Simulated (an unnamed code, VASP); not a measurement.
**AgB in VASP and in the unnamed code**

The input INCAR:

```
SYSTEM = AgB
  ALGO = Fast
  EDIFF = 1E-6
  EDIFFG = -0.01
  ENCUT = 600
  GGA = PE
  IBRION = 2
  ISIF = 3
  ISMEAR = -1
  LASPH = .True.
  LCHARG = .False.
  LREAL = .False.
  LWAVE = .False.
  NELM = 60
  NSW = 60
  PREC = Accurate
  SIGMA = 0.1
```

File KPOINTS:

```
k-points
0
Gamma
  6 6 6
  0 0 0
```

Contents of POSCAR:

```
AgB
1.0
    2.9400160000      0.0000000000      0.0000000000
    0.0000000000      2.9400160000      0.0000000000
    0.0000000000      0.0000000000      2.9400160000
Ag B
1 1
Direct
    0.0000000000      0.0000000000      0.0000000000
    0.5000000000      0.5000000000      0.5000000000
```

Input for the unnamed code:

```yaml
crystal:
  lattice:
    - [2.940016, 0.0, 0.0]
    - [0.0, 2.940016, 0.0]
    - [0.0, 0.0, 2.940016]
  atoms:
    - { symbol: Ag, position: [0.0, 0.0, 0.0] }
    - { symbol: B, position: [0.5, 0.5, 0.5] }
  symmetry: { tolerance: 0.0003 }
kpoints:
  mp_grid: { grid: [6, 6, 6], shift: [0, 0, 0] }
magnetization:
  spin_polarized: false
scf:
  occupations: { method: fermi_dirac }
hamiltonian:
  pseudopotentials: { kind: paw }
  xc: pbe
basis:
  ecutwfc: 420
output:
  forces: true
  stress: true
  eigenvalues: true
  write_density: true
  write_potential: true
  elf: true
  volumetric_format: npy
relax:
  max_steps: 40
  cell: {}
```

The cell was built by a generator and needn't be a form met in nature.

Alike in both runs: task relaxation of cell and atoms; functional PBE; k mesh 6 × 6 × 6; no spin polarisation.

|  | VASP | unnamed code |
| --- | --- | --- |
| version | VASP 6.6.1 | unnamed code |
| potentials or method | VASP PAW PBE potentials, release 64 (Ag, B) | PAW plane waves |
| plane-wave cutoff (eV) | 600 | 420 |
| occupations | fermi-dirac, width 0.1 eV | fermi-dirac |
| valence electrons in the cell | 14 | 22 |

The unnamed code gave:

```
gap on the k mesh at the Fermi level, each at its own relaxed structure (eV) : none
relaxed volume (Å³/atom)                                                     : 12.31
relaxed cell length with the largest relative difference (Å)                 : 2.909
energy change over the relaxation (meV/atom)                                 : -4
```

Problem. What did VASP give for the same quantities?

Solution. gap on the k mesh at the Fermi level, each at its own relaxed structure (eV): none; relaxed volume (Å³/atom): 12.30; relaxed cell length with the largest relative difference (Å): 2.908; energy change over the relaxation (meV/atom): -5.

A gap of «none» marks a metal or a gap that the smearing closes. The two sets of potentials don't hold the same shells in valence.
